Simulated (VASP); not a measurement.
# GeBrCl: screened Coulomb integrals of an active space by constrained RPA

GeBrCl, molecule in box, 3 atoms in the cell. PBE, constrained RPA for the effective Coulomb interaction; PAW potentials Cl_GW, Ge_d_GW, Br_GW (PBE set).

Room added around the molecule (Å): 8; Target states: HOMO-1 to LUMO+1; Empty bands asked for: 283; Cutoff of the response function (eV): 80.

## Input

INCAR.step1:
```
  ENCUT = 420
  PREC = Accurate
  ISMEAR = -1
  SIGMA = 0.02
  LASPH = True
  EDIFF = 1E-7
  GGA = PE
  ALGO = Normal
  NELM = 150
  LWAVE = True
  LCHARG = False
```

INCAR.step2, as INCAR.step1 but for:
```
- NELM = 150
+ NELM = 40
+ NELMIN = 12
+ NBANDS = 297
+ LOPTICS = True
```

INCAR.step3:
```
ENCUT = 420
PREC = Accurate
ISMEAR = -1
SIGMA = 0.02
LASPH = T
GGA = PE
ALGO = CRPA
NBANDS = 300
ENCUTGW = 80
PRECFOCK = Fast
LOCALIZED_BASIS = BLOCH
LWAVE = F
LCHARG = F
NCRPA_BANDS = 13 14 15 16
NTARGET_STATES = 13 14 15 16
```

KPOINTS:
```
k-points
0
Gamma
  1 1 1
```

POSCAR:
```
GeBrCl
1.0
    9.2700000000      0.0000000000      0.0000000000
    0.0000000000     11.4600000000      0.0000000000
    0.0000000000      0.0000000000      8.8500000000
Cl Ge Br
1 1 1
Direct
    0.5680474600      0.6509555000      0.5480904000
    0.4312945000      0.5150479900      0.4519096000
    0.5687055000      0.3490445000      0.5075254200
```

Commands (each step's output is kept before the next begins):
```
cat potpaw_PBE.64/Cl_GW/POTCAR potpaw_PBE.64/Ge_d_GW/POTCAR potpaw_PBE.64/Br_GW/POTCAR > POTCAR
cp INCAR.step1 INCAR
mpirun -np 4 vasp_std > vasp.out
cp INCAR.step2 INCAR
mpirun -np 4 vasp_std > vasp.out
cp INCAR.step3 INCAR
mpirun -np 4 vasp_std > vasp.out
```

## Result

- Screened Coulomb integral, mean over all pairs of target states (eV): 5.94
- Bare Coulomb integral, mean over all pairs (eV): 7.22
- Screened exchange between different states, mean (eV): 0.30
- Bare exchange between different states, mean (eV): 0.51

Target levels:

| Band | Energy (eV) | Occupation |
|---|---|---|
| 13 | -6.66 | 1.00 |
| 14 | -6.34 | 1.00 |
| 15 | -3.27 | 0.00 |
| 16 | -0.99 | 0.00 |

Screened density-density integrals (eV):

| Band | 13 | 14 | 15 | 16 |
|---|---|---|---|---|
| 13 | 6.81 | 6.10 | 5.57 | 5.56 |
| 14 | 6.10 | 6.51 | 5.94 | 5.72 |
| 15 | 5.57 | 5.94 | 6.76 | 5.70 |
| 16 | 5.56 | 5.72 | 5.70 | 5.81 |

Screened exchange integrals (eV):

| Band | 13 | 14 | 15 | 16 |
|---|---|---|---|---|
| 13 | 6.81 | 0.49 | 0.09 | 0.26 |
| 14 | 0.49 | 6.51 | 0.29 | 0.40 |
| 15 | 0.09 | 0.29 | 6.76 | 0.27 |
| 16 | 0.26 | 0.40 | 0.27 | 5.81 |

Bare density-density integrals (eV):

| Band | 13 | 14 | 15 | 16 |
|---|---|---|---|---|
| 13 | 8.91 | 7.58 | 6.25 | 6.54 |
| 14 | 7.58 | 8.07 | 7.08 | 6.90 |
| 15 | 6.25 | 7.08 | 8.68 | 7.05 |
| 16 | 6.54 | 6.90 | 7.05 | 7.08 |

VASP 6.6.1 took 48 s on 4 cores (AMD EPYC 9R45 (Zen 5)), a shared host.
